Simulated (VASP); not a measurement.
Here is the system:

```xyz
2
Lattice="0.0000 1.9879 1.9879 1.9879 0.0000 1.9879 1.9879 1.9879 0.0000" Properties=species:S:1:pos:R:3 pbc="T T T"
Li     0.0000     0.0000     0.0000
H      1.9879     1.9879     1.9879
```

Computed with PBEsol GGA, VASP's PBE PAW potentials (set 64) (plane waves; VASP). Settings: 600 eV cut-off, 10×10×10 Γ-centred mesh, Gaussian smearing of 0.050 eV, potentials Li_sv H.

Each row applies one change to this cell, which was relaxed at other settings and keeps the small stress of the first row; at a fixed cut-off the stress holds a Pulay part, so it need not integrate to ΔE exactly. Stress is in GPa, positive when the cell is compressed; gaps are those on the k-mesh, and 0.00 means metallic.

```tsv
change	ΔE (meV/atom)	σxx	σyy	σzz	largest shear component, with its sign (GPa)	gap (eV)
none	0.0	-0.03	-0.03	-0.03	0.00	2.73
shear strain γ_yz = -3.0 %	1.1	-0.07	0.00	0.00	1.45	2.72
isotropic strain of -3.0 %	…	…	…	…	…	…
uniaxial strain of +1.0 % along z	0.1	-0.13	-0.13	-0.91	0.00	2.62
isotropic strain of +1.5 %	1.4	-1.58	-1.58	-1.58	0.00	2.76
biaxial strain of +1.5 % in the xz plane	0.8	-1.45	-0.34	-1.45	0.00	2.61
isotropic strain of -4.0 %	…	…	…	…	…	…
```

Task: Complete the blanks.

Result: 
- isotropic strain of -3.0 %, ΔE (meV/atom): 9.0
- isotropic strain of -3.0 %, σxx: 3.97
- isotropic strain of -3.0 %, σyy: 3.97
- isotropic strain of -3.0 %, σzz: 3.97
- isotropic strain of -3.0 %, largest shear component, with its sign (GPa): 0.00
- isotropic strain of -3.0 %, gap (eV): 2.64
- isotropic strain of -4.0 %, ΔE (meV/atom): 15.9
- isotropic strain of -4.0 %, σxx: 5.62
- isotropic strain of -4.0 %, σyy: 5.62
- isotropic strain of -4.0 %, σzz: 5.62
- isotropic strain of -4.0 %, largest shear component, with its sign (GPa): 0.00
- isotropic strain of -4.0 %, gap (eV): 2.60

Failed runs are left out, and for metals the shear rows, which the mesh's noise covers.

The compound is LiH in the rock salt structure.
